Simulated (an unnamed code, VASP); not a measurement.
# Ga2Se3 (alpha-Ga2Se3 ferroelectric layer 3 layers, AB) in two plane-wave programs

Aim: how closely do two programs agree when they are given the same cell, functional and k mesh? Of the first pair: The structure shown is the start of the unnamed-code relaxation below; VASP solves that cell, so the two are compared at the walk's first step.

Main program and level: unnamed code; plane waves, with VASP 6.6.1 beside it; PBE with D3(BJ).

## Step 1: The structure

The cell holds 15 atoms: 9 Se and 6 Ga. Cell: a = 3.840 Å, b = 3.840 Å, c = 82.810 Å, α = 90.0°, β = 90.0°, γ = 120.0°. Vacuum lies along c.

## Step 2: unnamed code: relaxation, PBE with D3(BJ)

The unnamed code runs on its PAW soft_1 files.

The two programs are compared at the cell with which this relaxation starts, whose forces are those of its first step.

input.yaml

```yaml
crystal:
  lattice:
    - [3.84, 0.0, 0.0]
    - [-1.92, 3.3255375505, 0.0]
    - [0.0, 0.0, 82.8104453331]
  atoms:
    - { symbol: Se, position: [0.0, 0.0, 0.3435556938] }
    - { symbol: Ga, position: [0.3333333333, 0.6666666667, 0.358523806] }
    - { symbol: Se, position: [0.3333333333, 0.6666666667, 0.3877471726] }
    - { symbol: Ga, position: [0.6666666667, 0.3333333333, 0.4078005897] }
    - { symbol: Se, position: [0.0, 0.0, 0.4228953039] }
    - { symbol: Se, position: [0.6666666667, 0.3333333333, 0.4603301949] }
    - { symbol: Ga, position: [0.0, 0.0, 0.4752983071] }
    - { symbol: Se, position: [0.0, 0.0, 0.5045216737] }
    - { symbol: Ga, position: [0.3333333333, 0.6666666667, 0.5245750909] }
    - { symbol: Se, position: [0.6666666667, 0.3333333333, 0.5396698051] }
    - { symbol: Se, position: [0.0, 0.0, 0.5771046961] }
    - { symbol: Ga, position: [0.3333333333, 0.6666666667, 0.5920728083] }
    - { symbol: Se, position: [0.3333333333, 0.6666666667, 0.6212961748] }
    - { symbol: Ga, position: [0.6666666667, 0.3333333333, 0.6413495921] }
    - { symbol: Se, position: [0.0, 0.0, 0.6564443062] }
  periodic: [true, true, false]
kpoints:
  mp_grid: { grid: [12, 12, 1] }
hamiltonian:
  xc: pbe
  dispersion: d3bj
  pseudopotentials: { kind: paw, paw: { folder: soft_1 } }
scf:
  occupations: { method: fermi_dirac, width: 0.05 }
  convergence: { dr2_threshold: 1.0e-09 }
relax:
  f_tol: 0.004
  max_steps: 90
  cell: {}
output:
  write_potential: true
  write_density: true
  volumetric_format: npy
```

The run is started by

```console
$ dft run input.yaml --threads 4 --pin off --max-ram 12288MiB --backend cpu --events-out ev --progress --plain --runs-dir out
```

Numbers of over 12 decimals in the logs are rounded to 6 here.

Output:

```text
Warning: relax.cell: scf.convergence.dr2_threshold = 1e-9 eV is looser than the 1.16318736803e-10 eV advised for a relaxation that steers and ends on the stress (1e-10 eV for each atom of the cell: 15, times the square of relax.cell.stress_2d_tol = 0.05 N/m over 35.9 Å (the atoms' height at the walk's start and 5 Å past either face), 1.392e-2 GPa, over a crystal's default 0.05). What an SCF threshold leaves in a stress goes as its square root, and in the free energy as the threshold itself, and one threshold admits the most on a small cell: [figures from the program's tests cut] Set scf.convergence.dr2_threshold to 1.16318736803e-10 eV or tighter. [rest of the remark cut]
Engine: dft, x86_64-unknown-linux-gnu
Pseudopotentials: kind: paw
Pseudopotential: Se, paw, valence charge 16, recommended cutoff 420 eV (normal), soft_1/Se.paw
Pseudopotential: Ga, paw, valence charge 13, recommended cutoff 420 eV (normal), soft_1/Ga.paw
Functional definition: PBE
  parameter kappa = 0.804
  parameter beta = 0.066725
  exchange = pbe_x(kappa = kappa, mu = beta*pi^2/3)
  correlation = pbe_c(beta = beta)
Crystal: 15 atoms, lattice volume = 1057.495 Å³
Basis set: ecut = 420 eV, 20629 PW (Γ), exchange–correlation on 54×54×1152 points (8 copies of the dense FFT grid, shifted against one another)
Bands: 134, of which v1, the nominal top of the filled ones, is band 111 counted from 1 (110 counted from 0)
Symmetry: 6 space group operations
Space group: P3m1 (ITA 156), of the structure as read, at distance tolerance 1.0e-4 Å
k-points: 19 of 144 (time reversal used)
Non-local potential: Se, projectors of the file, l = 0: 2, l = 1: 2, l = 2: 3, l = 3: 1
Non-local potential: Ga, projectors of the file, l = 0: 2, l = 1: 2, l = 2: 3, l = 3: 1
PAW form: soft (Blöchl's): semilocal exchange-correlation on the pseudo side does not see the compensation charge
PAW one-centre angular grid: Se, 590 points (default); XC on 64 Gauss nodes
PAW one-centre angular grid: Ga, 590 points (default); XC on 64 Gauss nodes
Initial density: superposition of atomic densities (neutral atoms: chi_scale 0, normalization atom)
Initial wavefunctions: pseudopotential atomic-orbital guess
Functional: x = pbe(κ = 0.804, μ = 0.219515), c = pbe(β = 0.066725)
iter 1 solved again at ethr=2.91e-3 eV; its pass at ethr=3.10e-3 eV (dr2=6.47e0 eV) is discarded
SCF iter   1: F=—  HF=-71932.927783 eV  |F-HF|=—  |Δ(HF+E_count)|=         —  Δρ=2.16e-2  dr2=6.49e0  ethr=2.91e-3  ⟨swp⟩=2.7  Hψ=15087  notcnv=0
preconditioner: auto → Resta (q_TF=auto, 2.103 Å⁻¹)  ε∞=1.9  [insulator: Δε(μ)=1.177 eV  Ē_g=13.669 eV  σ=0.050 eV  W_gap=1.00  n_scr=204 (ndim 8)  ℏωp=13.1 eV  f_vac=0.646  D(μ)=0.00/eV (n_scr^D=0)  ε∞_Penn≈1.9  vacuum switching on, ρ_ref=1.4e-2 e/Å³]
SCF iter   2: F=—  HF=-71945.713238 eV  |F-HF|=—  |Δ(HF+E_count)|=    1.28e1  Δρ=3.63e-2  dr2=4.68e3  ethr=2.91e-3  ⟨swp⟩=5.2  Hψ=7580  notcnv=0  defer=288  recentre
preconditioner: auto → LDOS  [metal: Δε(μ)=0.025 eV  Ē_g=13.555 eV  σ=0.050 eV  W_gap=0.12  n_scr=204 (ndim 8)  ℏωp=13.1 eV  f_vac=0.647  D(μ)=4.84/eV (n_scr^D=22)  β→1.0]
SCF iter   3: F=—  HF=-71932.640142 eV  |F-HF|=—  |Δ(HF+E_count)|=    1.31e1  Δρ=2.01e-2  dr2=5.48e0  ethr=2.91e-3  ⟨swp⟩=4.1  Hψ=3928  notcnv=0  defer=211
SCF iter   4: F=—  HF=-71932.493359 eV  |F-HF|=—  |Δ(HF+E_count)|=   1.47e-1  Δρ=1.76e-2  dr2=4.50e0  ethr=2.47e-3  ⟨swp⟩=1.6  Hψ=2978  notcnv=0  defer=212
SCF iter   5: F=—  HF=-71932.085546 eV  |F-HF|=—  |Δ(HF+E_count)|=   4.08e-1  Δρ=1.42e-2  dr2=3.05e0  ethr=2.03e-3  ⟨swp⟩=1.8  Hψ=2825  notcnv=0  defer=245
SCF iter   6: F=—  HF=-71931.609290 eV  |F-HF|=—  |Δ(HF+E_count)|=   4.76e-1  Δρ=3.25e-3  dr2=4.04e-1  ethr=1.37e-3  ⟨swp⟩=3.0  Hψ=3641  notcnv=0  defer=246
SCF iter   7: F=—  HF=-71931.604420 eV  |F-HF|=—  |Δ(HF+E_count)|=   4.87e-3  Δρ=1.58e-3  dr2=3.08e-1  ethr=1.82e-4  ⟨swp⟩=2.6  Hψ=3953  notcnv=0  defer=284
SCF iter   8: F=—  HF=-71931.601314 eV  |F-HF|=—  |Δ(HF+E_count)|=   3.11e-3  Δρ=5.80e-4  dr2=2.44e-1  ethr=1.39e-4  ⟨swp⟩=1.6  Hψ=2331  notcnv=0  defer=284
SCF iter   9: F=—  HF=-71931.599288 eV  |F-HF|=—  |Δ(HF+E_count)|=   2.03e-3  Δρ=3.42e-4  dr2=2.17e-1  ethr=1.10e-4  ⟨swp⟩=1.1  Hψ=2271  notcnv=0  defer=284
SCF iter  10: F=—  HF=-71931.585695 eV  |F-HF|=—  |Δ(HF+E_count)|=   1.36e-2  Δρ=7.18e-4  dr2=6.60e-3  ethr=9.79e-5  ⟨swp⟩=2.3  Hψ=2691  notcnv=0  defer=288
[...]
E_paw        = -31129.623398  (= ΣΔE_a)
  E_vpaw       = -4152.645405  (= ΣTr[D̂ρ^β])
  E_aug_tail   = -0.004669  (compensation charges beyond the density's cutoff)
  E_ewald      = 2023978.159182
  E_disp       = -4.486148  (pairwise vdW)
  E_smearing   = -0.009094  (= −TS)
  E_closure    = 0.000000  (closes the sum)
  Σ components = -71931.931607   (vs F -71931.931607, Δ=0.00e0)
--- Forces (eV/Å), atoms counted from 1 ---
  atom   1  Se     0.00000000    -0.00000000    -0.00019022
  atom   2  Ga     0.00000000    -0.00000000    -0.00012018
  atom   3  Se     0.00000000    -0.00000000     0.00022486
  atom   4  Ga    -0.00000000     0.00000000    -0.00042951
  atom   5  Se     0.00000000     0.00000000     0.00021038
  atom   6  Se     0.00000000    -0.00000000     0.00041667
  atom   7  Ga    -0.00000000    -0.00000000     0.00000579
  atom   8  Se     0.00000000    -0.00000000    -0.00004181
  atom   9  Ga    -0.00000000     0.00000000     0.00022814
  atom  10  Se     0.00000000     0.00000000     0.00042212
  atom  11  Se    -0.00000000    -0.00000000    -0.00054248
  atom  12  Ga     0.00000000    -0.00000000     0.00013050
  atom  13  Se     0.00000000    -0.00000000    -0.00018675
  atom  14  Ga    -0.00000000     0.00000000    -0.00012629
  atom  15  Se    -0.00000000     0.00000000    -0.00000270
  max |Σ_I F_I| component: 1.48e-6 eV/Å
--- 2D stress c σ (N/m, compression-positive) ---
        0.008538       0.000000       0.000000
        0.000000       0.008538      -0.000000
        0.000000      -0.000000       0.000000
  P = ½ c Tr σ = 0.0085 N/m
--- Band table (eV; the first three rows and the last of 19) ---
  k-point 0: bands = [... 107 lower, -5.2710, -5.2710, -5.1370, -5.1370, -4.9326, -4.3415, -3.8501, -3.5179, ... 19 higher]
  k-point 1: bands = [... 107 lower, -5.5801, -5.5266, -5.3514, -4.9790, -4.4627, -3.8551, -3.3983, -3.2145, ... 19 higher]
  k-point 2: bands = [... 107 lower, -5.8786, -5.8285, -5.4793, -4.9340, -3.9605, -3.3800, -3.2217, -2.8857, ... 19 higher]
  k-point 18: bands = [... 107 lower, -6.9566, -6.5711, -6.0795, -5.4732, -3.9840, -3.6036, -3.4108, -2.9164, ... 19 higher]
  the weakly bound empty levels are not read free of the cell's end (no_gap_told)
--- Relaxed structure (7 steps of the walk, 7 accepted, 1 SCFs on fresh bases) ---
  F+E_penalty+E_count = -71931.93160738 eV   max|allowed force component| = 5.424e-4 eV/Å   (the final SCF, on the basis selected at the relaxed cell)
  cell:  # Å, volume = 1030.5576 Å³
    - [3.790777, 0, 0]
    - [-1.895389, 3.282909, 0]
    - [0, 0, 82.8104453331]
  atoms:
    - { symbol: Se, position: [-6.203210381817194e-18, -1.973729821365554e-17, 0.348451] }
    - { symbol: Ga, position: [0.333333, 0.666667, 0.362347] }
    - { symbol: Se, position: [0.333333, 0.666667, 0.390672] }
    - { symbol: Ga, position: [0.666667, 0.333333, 0.409738] }
    - { symbol: Se, position: [-1.4046264975138478e-17, -1.9737298213655542e-17, 0.424954] }
    - { symbol: Se, position: [0.666667, 0.333333, 0.462532] }
    - { symbol: Ga, position: [-1.6955223408716767e-17, -1.973729821365554e-17, 0.476305] }
    - { symbol: Se, position: [-1.925316016692901e-17, -1.973729821365554e-17, 0.504697] }
    - { symbol: Ga, position: [0.333333, 0.666667, 0.523662] }
    - { symbol: Se, position: [0.666667, 0.333333, 0.538910] }
    - { symbol: Se, position: [-2.4424386427497892e-17, -1.973729821365554e-17, 0.575409] }
    - { symbol: Ga, position: [0.333333, 0.666667, 0.589182] }
    - { symbol: Se, position: [0.333333, 0.666667, 0.617583] }
    - { symbol: Ga, position: [0.666667, 0.333333, 0.636750] }
    - { symbol: Se, position: [-3.2038222865085855e-17, -1.973729821365554e-17, 0.651995] }
```

The job ended after 13 min (4 threads of AMD EPYC 7R13 (Zen 3), shared host; peak memory 3.9 GiB).

(Part 1 of 2 ends here.)

[Lines on the potential files, build, host, timing and source positions are cut from VASP's logs without a mark.]

[Logs are printed without paths, hosts, clocks, repeated set-up lines and the standing remarks that a program may print on its own settings, such as how far it seeks lower states.]

[Hosts, paths, dates, database ids (printed as entryN), source tags and the programs' standing remarks are cut or masked in the printed files.]

[VASP runs that did not converge can be left out without a line of their own.]
